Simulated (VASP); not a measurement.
All values below come from PBE GGA, VASP's PBE PAW potentials (set 64) (plane waves; VASP).

VASP ran on this input.

### POSCAR
```
Eu
3.8585030
 -0.5773502140   0.5773502140   0.5773502140
  0.5773502140  -0.5773502140   0.5773502140
  0.5773502140   0.5773502140  -0.5773502140
Eu
1
Cartesian
  0.0000000000   0.0000000000   0.0000000000
```

File KPOINTS:
```
k-points along high-symmetry lines
15
Line-mode
Reciprocal
  0.000000   0.000000   0.000000 ! GAMMA
  0.500000  -0.500000   0.500000 ! H

  0.500000  -0.500000   0.500000 ! H
  0.000000  -0.000000   0.500000 ! N

  0.000000  -0.000000   0.500000 ! N
  0.000000   0.000000   0.000000 ! GAMMA

  0.000000   0.000000   0.000000 ! GAMMA
  0.250000   0.250000   0.250000 ! P

  0.250000   0.250000   0.250000 ! P
  0.500000  -0.500000   0.500000 ! H

  0.250000   0.250000   0.250000 ! P
  0.000000  -0.000000   0.500000 ! N
```

INCAR:
```
ENCUT=520   # plane-wave cut-off (eV)
LASPH=.True.   # aspherical one-centre terms
PREC=Accurate
SIGMA=0.05   # width (eV)
ISMEAR=0
LCHARG=.False.
EDIFF=1E-7
ICHARG=11   # fixed density
LORBIT=11
GGA=PE   # PBE
ALGO=Normal   # blocked Davidson
LMAXMIX=6   # l cut-off of mixed one-centre charges
LWAVE=.False.
LREAL=.False.   # projection in real space or not
NELM=100
SYSTEM=Eu
```

POTCAR, in this order: Eu_2 (PBE.64 set). Program: vasp_std. Read from the step before: CHGCAR.

What VASP printed:

### OSZICAR
```
       N       E                     dE             d eps       ncg     rms          rms(c)
DAV:   1     0.998020979622E+01    0.99802E+01   -0.38883E+03  1480   0.820E+02
DAV:   2    -0.190315344966E+01   -0.11883E+02   -0.11392E+02  1984   0.109E+02
DAV:   3    -0.216824110856E+01   -0.26509E+00   -0.23135E+00  2088   0.109E+01
DAV:   4    -0.217074063193E+01   -0.24995E-02   -0.24875E-02  2200   0.133E+00
DAV:   5    -0.217074563270E+01   -0.50008E-05   -0.50009E-05  2080   0.543E-02
DAV:   6    -0.217074567423E+01   -0.41536E-07   -0.41408E-07  2192   0.433E-03
   1 F= -.21707457E+01 E0= -.21702688E+01  d E =-.953679E-03
```

File OUTCAR:
```
 val. band max:        1.8062834073   @ k =   0.3571  -0.3571   0.3571

 cond. band min:       1.8944240189   @ k =   0.1786   0.1786   0.3214



 k-point     1 :       0.0000    0.0000    0.0000
  band No.  band energies     occupation
      1     -16.9014      2.00000
      2     -16.9014      2.00000
      3     -16.9014      2.00000
      4      -2.0810      2.00000
      5       4.2672      0.00000
      6       4.2672      0.00000
      7       4.2672      0.00000
      8       5.9615      0.00000

 k-point     2 :       0.0357   -0.0357    0.0357
  band No.  band energies     occupation
      1     -16.9095      2.00000
      2     -16.9050      2.00000
      3     -16.9050      2.00000
      4      -2.0227      2.00000
      5       4.2449      0.00000
      6       4.2449      0.00000
      7       4.2970      0.00000
      8       5.8228      0.00000

 k-point     3 :       0.0714   -0.0714    0.0714
  band No.  band energies     occupation
      1     -16.9327      2.00000
      2     -16.9159      2.00000
      3     -16.9159      2.00000
      4      -1.8506      2.00000
      5       4.1874      0.00000
      6       4.1874      0.00000
      7       4.3860      0.00000
      8       5.4583      0.00000

 k-point     4 :       0.1071   -0.1071    0.1071
  band No.  band energies     occupation
      1     -16.9680      2.00000
      2     -16.9335      2.00000
      3     -16.9335      2.00000
      4      -1.5725      2.00000
      5       4.1187      0.00000
      6       4.1187      0.00000
      7       4.5330      0.00000
      8       4.9668      0.00000

 k-point     5 :       0.1429   -0.1429    0.1429
  band No.  band energies     occupation
      1     -17.0107      2.00000
      2     -16.9570      2.00000
      3     -16.9570      2.00000
      4      -1.2011      2.00000
      5       4.0662      0.00000
      6       4.0662      0.00000
      7       4.4264      0.00000
      8       4.7360      0.00000
...
```

The 4f electrons are frozen in the core of the lanthanide potential, so 4f levels and their magnetism are missing. Eu is a metal here: the "val. band max" and "cond. band min" lines only give the highest filled and lowest empty states among the sampled k-points, and their distance is no band gap. The density is held fixed in this step, so its total energy and stress have no physical meaning.

The compound is Eu in the bcc structure. It was relaxed first, which changed the volume by -8 %.
